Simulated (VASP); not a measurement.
# SrTl2 (P6_3/mmc) in VASP: single point with PBEsol

Aim: the single point of SrTl2 with PBEsol.

All numbers are computed with VASP 6.6.1; they aren't measurements. Logs are shortened: lines on timing, memory, paths and dates and some standing lists are left out, and cuts for length are marked.

**1. The cell of the first run**

The structure is hexagonal, space group P6_3/mmc (No. 194). Conventional cell: a = 5.096 Å, b = 5.096 Å, c = 8.144 Å, α = 90.00°, β = 90.00°, γ = 120.00°. Within 4.4 Å of Sr (site symmetry -6m2) lie 12 Tl at 3.37 to 3.81 Å and 2 Sr at 4.07 Å. Tl (site symmetry 3m) has 4 Tl at 3.04 to 3.29 Å and 6 Sr at 3.37 to 3.81 Å within 4.0 Å.

**2. Single point, PBEsol**

Contents of INCAR:

```
SYSTEM = SrTl2
  PREC = Accurate
  ENCUT = 520
  EDIFF = 1E-6
  ISMEAR = 0
  SIGMA = 0.1
  LREAL = .FALSE.
  LASPH = .TRUE.
  NELM = 100
  ALGO = Fast
  ISIF = 2
  LWAVE = .FALSE.
  LCHARG = .FALSE.
  GGA = PS
  NBANDS = 45
```

Contents of KPOINTS:

```
regular mesh
0
G
  9 9 6
  0 0 0
```

Contents of POSCAR:

```
SrTl2
1.0
    5.0960686266     -0.0000000001      0.0000000000
   -2.5480343132      4.4133248901      0.0000000000
    0.0000000000      0.0000000000      8.1439164773
Sr Tl
2 4
Direct
    0.0000000000      0.0000000000      0.2500000000
    0.0000000000      0.0000000000      0.7500000000
    0.3333333333      0.6666666667      0.0481446023
    0.6666666667      0.3333333333      0.5481446023
    0.6666666667      0.3333333333      0.9518553977
    0.3333333333      0.6666666667      0.4518553977
```

Potentials or basis: VASP PAW PBE potentials, release 64 (Sr_sv, Tl_d).

Launch:

```bash
> cat potpaw_PBE.64/Sr_sv/POTCAR potpaw_PBE.64/Tl_d/POTCAR > POTCAR
> mpirun -np 1 vasp_std > vasp.out
```

OUTCAR:

```text
SYSTEM = SrTl2
   PREC = Accurate
   ENCUT = 520
   EDIFF = 1E-6
   ISMEAR = 0
   LREAL = .FALSE.
   LASPH = .TRUE.
   NELM = 100
   ISIF = 2
   GGA = PS

 ion  position               nearest neighbor table
   1  0.000  0.000  0.250-   3 3.37   6 3.37   3 3.37   6 3.37   3 3.37   6 3.37   5 3.81   4 3.81
                             4 3.81   5 3.81   4 3.81   5 3.81   2 4.07   2 4.07
   2  0.000  0.000  0.750-   4 3.37   5 3.37   4 3.37   5 3.37   4 3.37   5 3.37   3 3.81   6 3.81
                             3 3.81   6 3.81   3 3.81   6 3.81   1 4.07   1 4.07
   3  0.333  0.667  0.048-   5 3.04   5 3.04   5 3.04   6 3.29   1 3.37   1 3.37   1 3.37   2 3.81
                             2 3.81   2 3.81
   4  0.667  0.333  0.548-   6 3.04   6 3.04   6 3.04   5 3.29   2 3.37   2 3.37   2 3.37   1 3.81
                             1 3.81   1 3.81
   5  0.667  0.333  0.952-   3 3.04   3 3.04   3 3.04   4 3.29   2 3.37   2 3.37   2 3.37   1 3.81
                             1 3.81   1 3.81
   6  0.333  0.667  0.452-   4 3.04   4 3.04   4 3.04   3 3.29   1 3.37   1 3.37   1 3.37   2 3.81
                             2 3.81   2 3.81

  LATTYP: Found a hexagonal cell.
 ALAT       =     5.0960686266
 C/A-ratio  =     1.5980782588

  Lattice vectors:

 A1 = (   5.0960686266,  -0.0000000001,   0.0000000000)
 A2 = (  -2.5480343132,   4.4133248901,   0.0000000000)
 A3 = (   0.0000000000,   0.0000000000,   8.1439164773)

Analysis of symmetry for initial positions (statically):
=====================================================================
 Subroutine PRICEL returns:
 Original cell was already a primitive cell.

 Routine SETGRP: Setting up the symmetry group for a
 hexagonal supercell.

 Subroutine GETGRP returns: Found 24 space group operations
 (whereof 12 operations were pure point group operations)
 out of a pool of 24 trial point group operations.

The static configuration has the point symmetry D_3d.
 The point group associated with its full space group is D_6h.

Analysis of symmetry for dynamics (positions and initial velocities):
=====================================================================
 Subroutine PRICEL returns:
 Original cell was already a primitive cell.

 Routine SETGRP: Setting up the symmetry group for a
 hexagonal supercell.

 Subroutine GETGRP returns: Found 24 space group operations
 (whereof 12 operations were pure point group operations)
 out of a pool of 24 trial point group operations.

The dynamic configuration has the point symmetry D_3d.
[... 100 lines left out ...]
   ISTART =      0    job   : 0-new  1-cont  2-samecut
   ICHARG =      2    charge: 1-file 2-atom 10-const
   ISPIN  =      1    spin polarized calculation?
   LNONCOLLINEAR =      F non collinear calculations
   LSORBIT =      F    spin-orbit coupling
   LASPH  =      T    aspherical Exc in radial PAW
   ENCUT  =  520.0 eV  38.22 Ry    6.18 a.u.   9.48  9.48 15.14*2*pi/ulx,y,z
   NELM   =    100;   NELMIN=  2; NELMDL= -5     # of ELM steps
   EDIFF  = 0.1E-05   stopping-criterion for ELM
   LREAL  =      F    real-space projection
[... 7 lines left out ...]
   TEBEG  =    0.0;   TEEND  =   0.0 temperature during run
   PSTRESS=    0.0 pullay stress
   NELECT =      72.0000    total number of electrons
   NUPDOWN=      -1.0000    fix difference up-down
   EMIN   =  10.00;   EMAX   =-10.00  energy-range for DOS
   EFERMI =   0.00;   METHOD = LEGACY
   ISMEAR =     0;   SIGMA  =   0.10  broadening in eV -4-tet -1-fermi 0-gaus
   EFERMI_NEDOS =   21; number of points for ismear=-14 and -15
   IALGO  =     68    algorithm
   IMIX   =      4    mixing-type and parameters
     AMIX     =   0.40;   BMIX     =  1.00
     AMIX_MAG =   1.60;   BMIX_MAG =  1.00
  volume/ion in A,a.u.               =      30.53       206.01
  Fermi-wavevector in a.u.,A,eV,Ry     =   1.199244  2.266242 19.567706  1.438186
  Thomas-Fermi vector in A             =   2.335112
   LORBIT       =      0    0 simple, 1 ext, 2 COOP (PROOUT), +10 PAW based schemes
   GGA     = PS    functional components
   LHFCALC =     F    Hartree Fock is set to
   AEXX    =    0.0000 exact exchange contribution
   IVDW    =     0    specifies the selected vdW correction
   LEPSILON=     F    determine dielectric tensor
   LRPA    =     F    only Hartree local field effects (RPA)
 non-spin polarized calculation
 RMM-DIIS sequential band-by-band and
 Gauss-broadening in eV      SIGMA  =   0.10
  energy-cutoff  :      520.00
  volume of cell :      183.16
 maximum number of plane-waves:      4986
 NGX is ok and might be reduce to    40
   NGX = 19   NGY = 19   NGZ = 31

 number of electron      72.0000009 magnetization

 Free energy of the ion-electron system (eV)
  ---------------------------------------------------
  ext. energy  EPLUGINS =         0.00000000
  ---------------------------------------------------
  free energy    TOTEN  =       -16.61970377 eV

  energy without entropy =      -16.61267519  energy(sigma->0) =      -16.61618948

 E-fermi :   5.3226     XC(G=0):  -9.7850

 val. band max:        5.2995550669   @ k =   0.1111  -0.0000   0.0000
 cond. band min:       5.3334680450   @ k =   0.4444   0.0000   0.1667
 fundamental gap:      0.0339129781
 Fermi energy:         5.3226022381

 k-point     1 :       0.0000    0.0000    0.0000
  band No.  band energies     occupation
      1     -30.6180      2.00000
      2     -30.6082      2.00000
      3     -12.8125      2.00000
      4     -12.6815      2.00000
      5     -12.6815      2.00000
      6     -12.6586      2.00000
[... 1141 lines left out ...]
     44       8.5936      0.00000
     45       9.7902      0.00000

 [... further k-points ...]
[... 5 lines left out ...]
  --------------------------------------------------------------------------------------
  -------------------------------------------------------------------------------------
  Total        0.0138359      0.0138359      0.0277510      0.0000000      0.0000000      0.0000000
  in kB        0.1210277      0.1210277      0.2427473      0.0000000      0.0000000      0.0000000
  external PRESSURE =       0.1616009 kB  Pullay stress =       0.0000000 kB

 VOLUME and BASIS-vectors are now :
 -----------------------------------------------------------------------------
  energy-cutoff  :      520.00
  volume of cell :      183.16
      direct lattice vectors                 reciprocal lattice vectors
     5.096068627 -0.000000000  0.000000000     0.196229697  0.113293268  0.000000000
    -2.548034313  4.413324890  0.000000000     0.000000000  0.226586536  0.000000000
     0.000000000  0.000000000  8.143916477     0.000000000  0.000000000  0.122791043

 POSITION                                       TOTAL-FORCE (eV/Angst)
 -----------------------------------------------------------------------------------
      0.00000      0.00000      2.03598         0.000000     -0.000000      0.000000
      0.00000      0.00000      6.10794         0.000000     -0.000000     -0.000000
     -0.00000      2.94222      0.39209         0.000000      0.000000     -0.005585
      2.54803      1.47111      4.46404        -0.000000      0.000000     -0.005585
      2.54803      1.47111      7.75183        -0.000000      0.000000      0.005585
     -0.00000      2.94222      3.67987         0.000000     -0.000000      0.005585
 -----------------------------------------------------------------------------------
    total drift:                                0.000000     -0.000000      0.000000

  FREE ENERGIE OF THE ION-ELECTRON SYSTEM (eV)
  ---------------------------------------------------
  free  energy   TOTEN  =       -16.6197037665 eV

  energy  without entropy=      -16.6126751883  energy(sigma->0) =      -16.61618948
```

OSZICAR:

```text
N       E                     dE             d eps       ncg     rms          rms(c)
DAV:   1     0.447766507853E+03    0.44777E+03   -0.37538E+04  4328   0.150E+03
DAV:   2     0.639238373805E+01   -0.44137E+03   -0.43350E+03  4619   0.348E+02
DAV:   3    -0.159862907987E+02   -0.22379E+02   -0.22181E+02  5919   0.593E+01
DAV:   4    -0.169678698994E+02   -0.98158E+00   -0.97774E+00  6345   0.888E+00
DAV:   5    -0.170045789527E+02   -0.36709E-01   -0.36703E-01  5413   0.132E+00    0.234E+01
RMM:   6    -0.166810317504E+02    0.32355E+00   -0.66764E-01  4477   0.392E+00    0.131E+01
RMM:   7    -0.166267156680E+02    0.54316E-01   -0.43611E-01  4675   0.362E+00    0.153E+00
RMM:   8    -0.166186847823E+02    0.80309E-02   -0.87492E-02  5224   0.133E+00    0.221E-01
RMM:   9    -0.166193364714E+02   -0.65169E-03   -0.10597E-02  5859   0.345E-01    0.160E-01
RMM:  10    -0.166196112632E+02   -0.27479E-03   -0.24272E-03  7082   0.139E-01    0.109E-01
RMM:  11    -0.166196492906E+02   -0.38027E-04   -0.69945E-04  6665   0.826E-02    0.723E-02
RMM:  12    -0.166196820687E+02   -0.32778E-04   -0.30365E-04  7526   0.418E-02    0.112E-02
RMM:  13    -0.166196938420E+02   -0.11773E-04   -0.10937E-04  6844   0.240E-02    0.100E-02
RMM:  14    -0.166196995259E+02   -0.56839E-05   -0.47522E-05  5731   0.165E-02    0.330E-03
RMM:  15    -0.166197018140E+02   -0.22880E-05   -0.21539E-05  4933   0.100E-02    0.402E-03
RMM:  16    -0.166197031201E+02   -0.13061E-05   -0.96394E-06  4396   0.747E-03    0.103E-03
RMM:  17    -0.166197037665E+02   -0.64642E-06   -0.44573E-06  3788   0.511E-03
   1 F= -.16619704E+02 E0= -.16616189E+02  d E =-.702858E-02
```

stdout:

```text
POSCAR found type information on POSCAR SrTl
 POSCAR found :  2 types and       6 ions
 scaLAPACK will be used
 -----------------------------------------------------------------------------
|                                                                             |
|                                                                             |
|     You enforced a specific xc type in the INCAR file but a different       |
|     I HOPE YOU KNOW WHAT YOU ARE DOING!                                     |
|                                                                             |
 -----------------------------------------------------------------------------

 LDA part: xc-table for (Slater+PW92), standard interpolation
 POSCAR, INCAR and KPOINTS ok, starting setup
 FFT: planning ... GRIDC
 FFT: planning ... GRID_SOFT
 FFT: planning ... GRID
 WAVECAR not read
 entering main loop
WARNING in EDDRMM: call to ZHEGV failed, returncode =   6  3     31
WARNING in EDDRMM: call to ZHEGV failed, returncode =   8  4     30
WARNING in EDDRMM: call to ZHEGV failed, returncode =   8  4     29
WARNING in EDDRMM: call to ZHEGV failed, returncode =   6  3     39
WARNING in EDDRMM: call to ZHEGV failed, returncode =   8  4     27
WARNING in EDDRMM: call to ZHEGV failed, returncode =   6  3     30
```

It took 6.5 min on 1 thread of Intel Xeon Platinum 8488C (Sapphire Rapids), shared host; peak memory 0.51 GiB.

What came out:

```yaml
Free_energy: -16.6197 eV
Pressure: 0.0 GPa
Largest_force: 0.006 eV/Å
Band_gap_on_the_k_mesh: zero (bands 36 and 37 overlap by 0.85 eV)
```

Forces in eV/Å, atoms in the order of the input:
```
Sr   0.000  0.000  0.000
Sr   0.000  0.000  0.000
Tl   0.000  0.000 -0.006
Tl   0.000  0.000 -0.006
Tl   0.000  0.000  0.006
Tl   0.000  0.000  0.006
```

Levels at points of the mesh, in eV from the Fermi level:
```csv
k point,band 33,band 34,band 35,band 36,band 37,band 38,band 39,band 40
"(0.00, 0.00, 0.00)",-1.20,-1.02,-1.02,0.46,0.98,0.98,1.19,1.19
"(0.00, 0.00, 0.50)",-0.39,-0.39,-0.37,-0.37,-0.37,-0.37,1.70,1.70
```

Caveat: the PAW data sets were made with another functional, which shifts forces and pressure a little; spin-orbit coupling is left out, which moves the levels of the heavy elements.

The gap in the log of VASP goes by the Fermi energy; the results here count the filled bands.